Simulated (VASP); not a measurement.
VASP runs on BaTiO$_{3}$ (space group Pm-3m) share one base input (PBE GGA, plane waves, VASP's PBE PAW potentials (set 64)) and change the settings named in each case.

### POSCAR
```
BaTiO3
1
    4.0693980000     0.0000000000     0.0000000000
    0.0000000000     4.0693980000     0.0000000000
    0.0000000000     0.0000000000     4.0693980000
Ba Ti O
1 1 3
Direct
  0.5000000000   0.5000000000   0.5000000000
  0.0000000000   0.0000000000   0.0000000000
  0.5000000000   0.0000000000   0.0000000000
  0.0000000000   0.5000000000   0.0000000000
  0.0000000000   0.0000000000   0.5000000000
```

### KPOINTS
```
Automatic mesh
0
Gamma
4 4 4
0 0 0
```

### INCAR
```
SYSTEM = BaTiO3
PREC = Accurate
ENCUT = 400
EDIFF = 1E-6
NELM = 100
ALGO = Normal
LREAL = .FALSE.
LASPH = .TRUE.
ISMEAR = 0
SIGMA = 0.01
GGA = PE
LMAXMIX = 4
LWAVE = .FALSE.
LCHARG = .FALSE.
ISIF = 2
```

POTCAR, in this order: Ba_sv Ti_sv O (PBE.64 set). Program: vasp_std.

```json
[
 {"change": "base run", "E (eV/atom)": "-7.9980", "P (GPa)": "-8.73", "gap on the mesh (eV)": "1.63"},
 {"change": "GGA = PS", "E (eV/atom)": "-8.3736", "P (GPa)": "-14.56", "gap on the mesh (eV)": "1.59"},
 {"change": "GGA_COMPAT = .FALSE., LNONCOLLINEAR = .TRUE., LSORBIT = .TRUE., MAGMOM = 0.0 0.0 0.0 0.0 0.0 0.0 0.0 0.0 0.0 0.0 0.0 0.0 0.0 0.0 0.0, program vasp_ncl", "E (eV/atom)": "-8.0374", "P (GPa)": "-8.72", "gap on the mesh (eV)": "1.62"},
 {"change": "KPOINTS 7×7×7 Γ-centred mesh", "E (eV/atom)": "…", "P (GPa)": "…", "gap on the mesh (eV)": "…"},
 {"change": "LDAU = .TRUE., LDAUJ = 0 0 0, LDAUL = -1 2 -1, LDAUTYPE = 2, LDAUU = 0 5.0 0", "E (eV/atom)": "…", "P (GPa)": "…", "gap on the mesh (eV)": "…"}
]
```

Question: Some entries are withheld; supply them.

Answer: 
- KPOINTS 7×7×7 Γ-centred mesh, E (eV/atom): -8.0021
- KPOINTS 7×7×7 Γ-centred mesh, P (GPa): -8.71
- KPOINTS 7×7×7 Γ-centred mesh, gap on the mesh (eV): 1.71
- LDAU = .TRUE., LDAUJ = 0 0 0, LDAUL = -1 2 -1, LDAUTYPE = 2, LDAUU = 0 5.0 0, E (eV/atom): -7.3521
- LDAU = .TRUE., LDAUJ = 0 0 0, LDAUL = -1 2 -1, LDAUTYPE = 2, LDAUU = 0 5.0 0, P (GPa): -5.36
- LDAU = .TRUE., LDAUJ = 0 0 0, LDAUL = -1 2 -1, LDAUTYPE = 2, LDAUU = 0 5.0 0, gap on the mesh (eV): 2.21

Energies of different potentials or functionals have different zeros.

The structure comes from a computed database's BaTiO3 entry; how it stands against other phases isn't given here. The cell was not relaxed at this level. The pressures are not converged in the cutoff: at 400 eV they include a sizeable negative Pulay stress, which largely cancels between the cases. The 7×7×7 mesh misses the valence-band maximum at R, which the 4×4×4 mesh contains, so its larger gap reflects sampling, not better convergence.
